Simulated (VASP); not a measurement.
Input:

```yaml
crystal:
  lattice:
    - [0.00000, 3.18430, 3.18430]
    - [3.18430, 0.00000, 3.18430]
    - [3.18430, 3.18430, 0.00000]
  atoms:
    - { symbol: Mg, position: [0.74590, 0.75484, 0.74593] }
    - { symbol: Mg, position: [0.25412, 0.25115, 0.25117] }
    - { symbol: Ge, position: [0.99998, 0.99400, 0.00290] }
```

Level of theory: PBE GGA, VASP's PBE PAW potentials (set 64) (plane waves; VASP). Run with 300 eV cut-off, 6×6×6 Γ-centred mesh, Fermi-Dirac smearing of 0.10 eV, potentials Mg Ge_d.

Question: What does the run give for the energy per atom (σ→0), band gap (on the k-mesh) with the smallest direct gap where there is one?

Answer: 
| Item | Value |
|---|---|
| band gap (on the k-mesh) | 0.09 eV |
| smallest direct gap (on the k-mesh) | 1.04 eV |
| energy per atom (σ→0) | -2.774 eV/atom |

The structure comes from a computed database's Mg2Ge entry; how it stands against other phases isn't given here. The cell was not relaxed at this level, atoms are displaced from their ideal sites.
